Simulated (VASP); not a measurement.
# LuSb (Fm-3m) in VASP: single point with PBEsol

Aim: the single point of LuSb with PBEsol.

Everything below comes from runs of VASP 6.6.1. Logs are shortened: lines on timing, memory, paths and dates and some standing lists are left out, and cuts for length are marked.

### Step 1. The cell of the first run

It takes space group Fm-3m (No. 225, cubic). The conventional cell has a = 5.993 Å, b = 5.993 Å, c = 5.993 Å, α = 90.00°, β = 90.00°, γ = 90.00°. Within 3.9 Å of Lu (site symmetry m-3m) lie 6 Sb at 3.00 Å. Within 3.9 Å of Sb (site symmetry m-3m) lie 6 Lu at 3.00 Å.

### Step 2. Single point, PBEsol (26.91 Å³/atom)

INCAR reads:

```
SYSTEM = LuSb
PREC = Accurate ; ENCUT = 600
EDIFF = 1E-6 ; ISMEAR = 0
SIGMA = 0.05 ; LREAL = .FALSE.
LASPH = .TRUE. ; NELM = 120
ALGO = Normal ; ISIF = 2
LWAVE = .FALSE. ; LCHARG = .FALSE.
GGA = PS ; NBANDS = 22
GGA_COMPAT = .FALSE.
```

KPOINTS reads:

```
Automatic mesh
0
G
  10 10 10
  0 0 0
```

POSCAR reads:

```
LuSb
1.0
    0.0000000000      2.9966482628      2.9966482628
    2.9966482628      0.0000000000      2.9966482628
    2.9966482628      2.9966482628      0.0000000000
Lu Sb
1 1
Direct
    0.5000000000      0.5000000000      0.5000000000
    0.0000000000      0.0000000000      0.0000000000
```

Potentials or basis: VASP PAW PBE potentials, release 64 (Lu, Sb).

Launch:

```sh
> cat potpaw_PBE.64/Lu/POTCAR potpaw_PBE.64/Sb/POTCAR > POTCAR
> mpirun -np 1 vasp_std > vasp.out
```

OUTCAR:

```text
SYSTEM = LuSb
   PREC = Accurate
   ENCUT = 600
   EDIFF = 1E-6
   ISMEAR = 0
   LREAL = .FALSE.
   LASPH = .TRUE.
   NELM = 120
   ISIF = 2
   GGA = PS

 ion  position               nearest neighbor table
   1  0.500  0.500  0.500-   2 3.00   2 3.00   2 3.00   2 3.00   2 3.00   2 3.00
   2  0.000  0.000  0.000-   1 3.00   1 3.00   1 3.00   1 3.00   1 3.00   1 3.00

  LATTYP: Found a face centered cubic cell.
 ALAT       =     5.9932965256

  Lattice vectors:

 A1 = (   0.0000000000,   2.9966482628,   2.9966482628)
 A2 = (   2.9966482628,   0.0000000000,   2.9966482628)
 A3 = (   2.9966482628,   2.9966482628,   0.0000000000)

Analysis of symmetry for initial positions (statically):
=====================================================================
 Subroutine PRICEL returns:
 Original cell was already a primitive cell.

 Routine SETGRP: Setting up the symmetry group for a
 face centered cubic supercell.

 Subroutine GETGRP returns: Found 48 space group operations
 (whereof 48 operations were pure point group operations)
 out of a pool of 48 trial point group operations.

The static configuration has the point symmetry O_h .

Analysis of symmetry for dynamics (positions and initial velocities):
=====================================================================
 Subroutine PRICEL returns:
 Original cell was already a primitive cell.

 Routine SETGRP: Setting up the symmetry group for a
 face centered cubic supercell.

 Subroutine GETGRP returns: Found 48 space group operations
 (whereof 48 operations were pure point group operations)
 out of a pool of 48 trial point group operations.

The dynamic configuration has the point symmetry O_h .

 Subroutine INISYM returns: Found 48 space group operations
 (whereof 48 operations are pure point group operations),
 and found     1 'primitive' translations

----------------------------------------------------------------------------------------

                                     Primitive cell

  volume of cell :      53.8192

  direct lattice vectors                    reciprocal lattice vectors
     0.000000000  2.996648263  2.996648263    -0.166853083  0.166853083  0.166853083
     2.996648263  0.000000000  2.996648263     0.166853083 -0.166853083  0.166853083
     2.996648263  2.996648263  0.000000000     0.166853083  0.166853083 -0.166853083

  length of vectors
     4.237900615  4.237900615  4.237900615     0.288998016  0.288998016  0.288998016

  position of ions in fractional coordinates (direct lattice)
     0.500000000  0.500000000  0.500000000
     0.000000000  0.000000000  0.000000000

  ion indices of the primitive-cell ions
   primitive index   ion index
                 1           1
                 2           2

----------------------------------------------------------------------------------------

 KPOINTS: Automatic mesh

Automatic generation of k-mesh.
 Grid dimensions read from file:
 generate k-points for:   10   10   10

 Generating k-lattice:

  Cartesian coordinates                     Fractional coordinates (reciprocal lattice)
    -0.016685308  0.016685308  0.016685308     0.100000000  0.000000000  0.000000000
     0.016685308 -0.016685308  0.016685308     0.000000000  0.100000000  0.000000000
     0.016685308  0.016685308 -0.016685308     0.000000000  0.000000000  0.100000000

  Length of vectors
     0.028899802  0.028899802  0.028899802

  Shift w.r.t. Gamma in fractional coordinates (k-lattice)
     0.000000000  0.000000000  0.000000000

 Subroutine IBZKPT returns following result:
 ===========================================

 Found     47 irreducible k-points:

 Following reciprocal coordinates:
            Coordinates               Weight
  0.000000  0.000000  0.000000      1.000000
  0.100000  0.000000  0.000000      8.000000
  0.200000  0.000000  0.000000      8.000000
  0.300000  0.000000  0.000000      8.000000
  0.400000  0.000000  0.000000      8.000000
  0.500000  0.000000  0.000000      4.000000
[... 16 lines left out ...]
  0.300000  0.300000  0.000000      6.000000
  0.400000  0.300000  0.000000     24.000000
 [... further k-points ...]
   k-points           NKPTS =     47   k-points in BZ     NKDIM =     47   number of bands    NBANDS=     22
   number of dos      NEDOS =    301   number of ions     NIONS =      2
   total plane-waves  NPLWV =  46656
   dimension x,y,z NGX =    36 NGY =   36 NGZ =   36
   dimension x,y,z NGXF=    72 NGYF=   72 NGZF=   72
   ions per type =               1   1
   NGX,Y,Z   is equivalent  to a cutoff of  14.12, 14.12, 14.12 a.u.
   NGXF,Y,Z  is equivalent  to a cutoff of  28.24, 28.24, 28.24 a.u.
 SYSTEM =  LuSb
   PREC   = accura    normal or accurate (medium, high low for compatibility)
   ISTART =      0    job   : 0-new  1-cont  2-samecut
   ICHARG =      2    charge: 1-file 2-atom 10-const
   ISPIN  =      1    spin polarized calculation?
   LNONCOLLINEAR =      F non collinear calculations
   LSORBIT =      F    spin-orbit coupling
   LASPH  =      T    aspherical Exc in radial PAW
   ENCUT  =  600.0 eV  44.10 Ry    6.64 a.u.   8.46  8.46  8.46*2*pi/ulx,y,z
   NELM   =    120;   NELMIN=  2; NELMDL= -5     # of ELM steps
   EDIFF  = 0.1E-05   stopping-criterion for ELM
   LREAL  =      F    real-space projection
   EDIFFG = 0.1E-04   stopping-criterion for IOM
   NSW    =      0    number of steps for IOM
   IBRION =     -1    ionic relax: 0-MD 1-quasi-New 2-CG
   NFREE  =      0    steps in history (QN), initial steepest desc. (CG)
   ISIF   =      2    stress and relaxation
   ISYM   =      2    0-nonsym 1-usesym 2-fastsym
   POTIM  = 0.5000    time-step for ionic-motion
   TEBEG  =    0.0;   TEEND  =   0.0 temperature during run
   PSTRESS=    0.0 pullay stress
   NELECT =      30.0000    total number of electrons
   NUPDOWN=      -1.0000    fix difference up-down
   EMIN   =  10.00;   EMAX   =-10.00  energy-range for DOS
   EFERMI =   0.00;   METHOD = LEGACY
   ISMEAR =     0;   SIGMA  =   0.05  broadening in eV -4-tet -1-fermi 0-gaus
   EFERMI_NEDOS =   21; number of points for ismear=-14 and -15
   IALGO  =     38    algorithm
   IMIX   =      4    mixing-type and parameters
     AMIX     =   0.40;   BMIX     =  1.00
     AMIX_MAG =   1.60;   BMIX_MAG =  1.00
  volume/ion in A,a.u.               =      26.91       181.59
  Fermi-wavevector in a.u.,A,eV,Ry     =   1.347316  2.546058 24.698119  1.815261
  Thomas-Fermi vector in A             =   2.475077
   LORBIT       =      0    0 simple, 1 ext, 2 COOP (PROOUT), +10 PAW based schemes
   GGA     = PS    functional components
   LHFCALC =     F    Hartree Fock is set to
   AEXX    =    0.0000 exact exchange contribution
   IVDW    =     0    specifies the selected vdW correction
   LEPSILON=     F    determine dielectric tensor
   LRPA    =     F    only Hartree local field effects (RPA)
 non-spin polarized calculation
 Gauss-broadening in eV      SIGMA  =   0.05
  energy-cutoff  :      600.00
  volume of cell :       53.82
 maximum number of plane-waves:      1823
 NGX is ok and might be reduce to    36
   NGX = 17   NGY = 17   NGZ = 17

 number of electron      30.0000006 magnetization

 Free energy of the ion-electron system (eV)
  ---------------------------------------------------
  ext. energy  EPLUGINS =         0.00000000
  ---------------------------------------------------
  free energy    TOTEN  =       -11.55125066 eV

  energy without entropy =      -11.55063353  energy(sigma->0) =      -11.55094209

 E-fermi :   5.1228     XC(G=0): -10.6176

 val. band max:        5.1075407804   @ k =   0.5000   0.4000   0.0000
 cond. band min:       5.2743015588   @ k =   0.1000   0.0000   0.0000
 fundamental gap:      0.1667607784
 Fermi energy:         5.1227687291

 k-point     1 :       0.0000    0.0000    0.0000
  band No.  band energies     occupation
      1     -51.3349      2.00000
      2     -21.9893      2.00000
      3     -21.9893      2.00000
      4     -21.9893      2.00000
      5      -5.4772      2.00000
      6      -0.0749      2.00000
[... 14 lines left out ...]
     21       9.0780      0.00000
     22      11.8404      0.00000

 k-point     2 :       0.1000    0.0000    0.0000
  band No.  band energies     occupation
      1     -51.3347      2.00000
      2     -21.9965      2.00000
      3     -21.9896      2.00000
      4     -21.9896      2.00000
      5      -5.3529      2.00000
      6      -0.0765      2.00000
[... 14 lines left out ...]
     21       9.9006      0.00000
     22      12.2150      0.00000

 k-point     3 :       0.2000    0.0000    0.0000
  band No.  band energies     occupation
      1     -51.3344      2.00000
      2     -22.0152      2.00000
      3     -21.9904      2.00000
      4     -21.9904      2.00000
      5      -4.9958      2.00000
      6      -0.0804      2.00000
[... 14 lines left out ...]
     21      11.2921      0.00000
     22      12.8361      0.00000

 k-point     4 :       0.3000    0.0000    0.0000
  band No.  band energies     occupation
      1     -51.3339      2.00000
      2     -22.0382      2.00000
      3     -21.9913      2.00000
      4     -21.9913      2.00000
      5      -4.4616      2.00000
      6      -0.0834      2.00000
[... 14 lines left out ...]
     21      10.8734      0.00000
     22      13.6474      0.00000

 k-point     5 :       0.4000    0.0000    0.0000
  band No.  band energies     occupation
      1     -51.3335      2.00000
      2     -22.0567      2.00000
      3     -21.9921      2.00000
      4     -21.9921      2.00000
      5      -3.8903      2.00000
      6      -0.0761      2.00000
[... 417 lines left out ...]
 k-point    22 :      -0.2000    0.2000    0.0000
  band No.  band energies     occupation
      1     -51.3337      2.00000
      2     -22.0328      2.00000
      3     -22.0080      2.00000
      4     -21.9895      2.00000
      5      -4.3412      2.00000
      6      -0.0715      2.00000
[... 14 lines left out ...]
     21      12.0996      0.00000
     22      13.2906      0.00000

 k-point    23 :       0.3000    0.3000    0.0000
  band No.  band energies     occupation
      1     -51.3335      2.00000
      2     -22.0293      2.00000
      3     -22.0059      2.00000
      4     -22.0059      2.00000
      5      -4.3607      2.00000
      6      -0.0620      2.00000
[... 14 lines left out ...]
     21      10.9066      0.00000
     22      14.6838      0.00000

 k-point    24 :       0.4000    0.3000    0.0000
  band No.  band energies     occupation
      1     -51.3331      2.00000
      2     -22.0396      2.00000
      3     -22.0101      2.00000
      4     -22.0082      2.00000
      5      -4.0844      2.00000
      6      -0.0626      2.00000
[... 14 lines left out ...]
     21      10.5606      0.00000
     22      14.2984      0.00000

 [... further k-points ...]

------------------------ aborting loop because EDIFF is reached ----------------------------------------

  FORCE on cell =-STRESS in cart. coord.  units (eV):
  Direction    XX          YY          ZZ          XY          YZ          ZX
  --------------------------------------------------------------------------------------
  -------------------------------------------------------------------------------------
  Total        0.1320822      0.1320822      0.1320822      0.0000000      0.0000000     -0.0000000
  in kB        3.9320360      3.9320360      3.9320360      0.0000000      0.0000000     -0.0000000
  external PRESSURE =       3.9320360 kB  Pullay stress =       0.0000000 kB

 VOLUME and BASIS-vectors are now :
 -----------------------------------------------------------------------------
  energy-cutoff  :      600.00
  volume of cell :       53.82
      direct lattice vectors                 reciprocal lattice vectors
     0.000000000  2.996648263  2.996648263    -0.166853083  0.166853083  0.166853083
     2.996648263  0.000000000  2.996648263     0.166853083 -0.166853083  0.166853083
     2.996648263  2.996648263  0.000000000     0.166853083  0.166853083 -0.166853083

 POSITION                                       TOTAL-FORCE (eV/Angst)
 -----------------------------------------------------------------------------------
      2.99665      2.99665      2.99665         0.000000     -0.000000     -0.000000
      0.00000      0.00000      0.00000        -0.000000      0.000000      0.000000
 -----------------------------------------------------------------------------------
    total drift:                                0.000000      0.000000      0.000000

  FREE ENERGIE OF THE ION-ELECTRON SYSTEM (eV)
  ---------------------------------------------------
  free  energy   TOTEN  =       -11.5512506579 eV

  energy  without entropy=      -11.5506335285  energy(sigma->0) =      -11.55094209
```

Wall time 1.7 min (1 thread of Intel Xeon (Emerald Rapids), shared host); peak memory 0.26 GiB.

Results:

* Free energy: -11.5513 eV
* Pressure: 0.4 GPa
* Band gap on the k mesh: zero (bands 15 and 16 overlap by 1.56 eV)

Caveat: the PAW data sets were made with another functional, which shifts forces and pressure a little; spin-orbit coupling is left out, which moves the levels of the heavy elements.

The gap in the log of VASP goes by the Fermi energy; the results here count the filled bands.